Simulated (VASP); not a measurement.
Here is the system:

```
CELL_PARAMETERS angstrom
      3.06480     0.00000     0.00000
     -1.53240     2.65420     0.00000
      0.00000     0.00000     4.67726
ATOMIC_POSITIONS crystal
  C  0.00000 0.00000 0.00000
  W  0.33333 0.66667 0.25374
  W  0.66667 0.33333 0.74626
```

Calculation: PBE GGA, VASP's PBE PAW potentials (set 64) (plane waves; VASP). Settings: 500 eV cut-off, 6×6×4 Γ-centred mesh, Gaussian smearing of 0.050 eV, potentials C W_sv.

Q: Give the stress tensor in GPa (positive for a compressed cell).

A: 
```
 0.67   0.00   0.00
 0.00   0.67   0.00
 0.00   0.00  -1.25
```
The pressure is its mean diagonal, 0.03 GPa.

The structure was generated: W2C was put into the CdI2 type (P-3m1), which need not be its known phase. It was relaxed first, which changed the volume by -11 %. The k-mesh is coarse (spacing up to 0.39 per Å, 2π included), so the numbers may not be converged in it.
